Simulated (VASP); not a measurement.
Crystal: YSc.

```
CELL_PARAMETERS angstrom
0.00000 2.83378 2.83378
2.83378 0.00000 2.83378
2.83378 2.83378 0.00000
ATOMIC_POSITIONS crystal
Y 0.25000 0.25000 0.25000
Sc 0.00000 0.00000 0.00000
```

The cell was built by a generator and needn't be a form met in nature.

The cell isn't the ideal one: species swapped into the HgTe type (F-43m, No. 216).

| Quantity | Value |
| --- | --- |
| Program | VASP 6.6.1 |
| Task | relaxation of cell and atoms |
| Functional | PBE |
| Potentials or basis | VASP PAW PBE potentials, release 64 (Y_sv, Sc_sv) |
| Cutoff | 600 eV |
| k mesh | 6 × 6 × 6 |
| Occupations | gaussian, width 0.1 eV |
| Spin | no spin polarisation |

At the start: pressure 12.0 GPa; volume 22.76 Å³/atom.

Where does the relaxation end?

Over 4 steps the energy falls by 434.4 meV/atom and the volume is 38.79 Å³/atom (+70.4 %); space group F-43m (No. 216, to 0.05 Å).

The path:
| step | energy change (eV) | largest force (eV/Å) | pressure (GPa) | volume (Å³) |
| --- | --- | --- | --- | --- |
| 1 | 0.0000 | 0.0000 | 12.01 | 45.51 |
| 2 | -0.5726 | 0.0000 | 5.60 | 57.70 |
| 3 | -0.8677 | 0.0000 | -0.24 | 78.85 |
| 4 | -0.8689 | 0.0000 | -0.06 | 77.57 |

Final structure:
```
Y Sc
1.0
     0.00000    3.38499    3.38499
     3.38499    0.00000    3.38499
     3.38499    3.38499    0.00000
Y Sc
1 1
Direct
  0.25000 0.25000 0.25000
  0.00000 0.00000 0.00000
```

Caveat: the volume moved by over 15 % at a fixed basis, so the end points are rough.

Cost: the PBE cell relaxation behind this (2 atoms in its input) needed 48 s (wall time) on one MPI rank of Intel Xeon Platinum 8559C (Emerald Rapids). Command: `mpirun -np 1 vasp_std > vasp.out`. The host was shared, so the time is rough.
